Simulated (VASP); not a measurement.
Level of theory: LDA (Ceperley-Alder, Perdew-Zunger), VASP's LDA PAW potentials (set 64) (plane waves; VASP).

VASP input:

### INCAR
```
PREC  =  Accurate
LREAL  =  F
NBANDS  =  60
ALGO  =  Normal   # blocked Davidson
NEDOS  =  1001
SYSTEM  =  BeCl2
CSHIFT  =  0.1
SIGMA  =  0.01
EDIFF  =  1E-7
LWAVE  =  F
LOPTICS  =  T
LCHARG  =  F
LASPH  =  T
ENCUT  =  400   # plane-wave cut-off (eV)
NELM  =  100   # most electronic steps
ISMEAR  =  0   # Gaussian
```

**KPOINTS**
```
kpoints
0
G
  8 8 8
```

File POSCAR:
```
BeCl2
1
   -2.5254787459     4.7098538314     2.5652700754
    2.5254787459    -4.7098538314     2.5652700754
    2.5254787459     4.7098538314    -2.5652700754
Be Cl
2 4
Direct
  0.2500000000   0.2500000000   0.0000000000
  0.7500000000   0.7500000000   0.0000000000
  0.6157257622   0.2844644742   0.9001902364
  0.3842742378   0.7155355258   0.0998097636
  0.8842742378   0.7844644742   0.6687387120
  0.1157257622   0.2155355258   0.3312612880
```

POTCAR, in this order: Be Cl (LDA.64 set). Program: vasp_std.

The resulting files:

**OSZICAR**
```
       N       E                     dE             d eps       ncg     rms          rms(c)
DAV:   1     0.130893683076E+03    0.13089E+03   -0.99730E+03 11400   0.371E+02
DAV:   2    -0.189003451570E+02   -0.14979E+03   -0.14132E+03 14248   0.110E+02
DAV:   3    -0.265034534920E+02   -0.76031E+01   -0.75119E+01 14064   0.233E+01
DAV:   4    -0.265677239315E+02   -0.64270E-01   -0.64253E-01 13640   0.227E+00
DAV:   5    -0.265685269585E+02   -0.80303E-03   -0.80301E-03 13660   0.246E-01    0.112E+01
DAV:   6    -0.260483519047E+02    0.52018E+00   -0.88045E-02 12608   0.188E+00    0.628E+00
DAV:   7    -0.259713189302E+02    0.77033E-01   -0.22241E-01 13256   0.152E+00    0.147E+00
DAV:   8    -0.259672479617E+02    0.40710E-02   -0.28355E-02 12544   0.578E-01    0.780E-01
DAV:   9    -0.259673464438E+02   -0.98482E-04   -0.23766E-03 13864   0.133E-01    0.151E-01
DAV:  10    -0.259672852730E+02    0.61171E-04   -0.64832E-05 13436   0.332E-02    0.816E-02
DAV:  11    -0.259672996033E+02   -0.14330E-04   -0.23320E-05 12716   0.162E-02    0.121E-02
DAV:  12    -0.259672990707E+02    0.53268E-06   -0.18679E-06 13608   0.410E-03    0.355E-03
DAV:  13    -0.259672992117E+02   -0.14103E-06   -0.25322E-07 13064   0.133E-03    0.217E-03
DAV:  14    -0.259672992013E+02    0.10385E-07   -0.23831E-08  7672   0.471E-04
   1 F= -.25967299E+02 E0= -.25967299E+02  d E =-.658914E-13
 imaginary and real dielectric function
```

OUTCAR:
```
------------------------ aborting loop because EDIFF is reached ----------------------------------------
  FORCE on cell =-STRESS in cart. coord.  units (eV):
  Direction    XX          YY          ZZ          XY          YZ          ZX
  --------------------------------------------------------------------------------------
  Total       -0.0878448     -0.0876444     -0.1199108      0.0000000      0.0000000      0.0000000
  in kB       -1.1531405     -1.1505107     -1.5740720      0.0000000      0.0000000      0.0000000
  external PRESSURE =      -1.2925744 kB  Pullay stress =       0.0000000 kB
  volume of cell :      122.05
      direct lattice vectors                 reciprocal lattice vectors
    -2.525478746  4.709853831  2.565270075     0.000000000  0.106160407  0.194911251
     2.525478746 -4.709853831  2.565270075     0.197982264  0.000000000  0.194911251
     2.525478746  4.709853831 -2.565270075     0.197982264  0.106160407  0.000000000
  FREE ENERGIE OF THE ION-ELECTRON SYSTEM (eV)
  ---------------------------------------------------
  free  energy   TOTEN  =       -25.9672992013 eV

  energy  without entropy=      -25.9672992013  energy(sigma->0) =      -25.96729920

 plasma frequency squared (from intraband transitions) (eV^2)
  --------------------------------------------------------------------------------------
       0.000       0.000       0.000
       0.000       0.000       0.000
       0.000       0.000       0.000

 plasma frequency squared (from interband transitions, int dw w eps(2)(w)) (eV^2)
  --------------------------------------------------------------------------------------
     301.523       0.000      -0.000       0.000       0.000       0.000
      -0.000      -0.000     301.920       0.000       0.000       0.000
       0.000       0.000       0.000       0.000     303.643       0.000
```
(Selected blocks of OUTCAR.)

The structure comes from a computed database's BeCl2 entry (Ibam), a phase known from measurement. It was relaxed first, which changed the volume by -13 %.
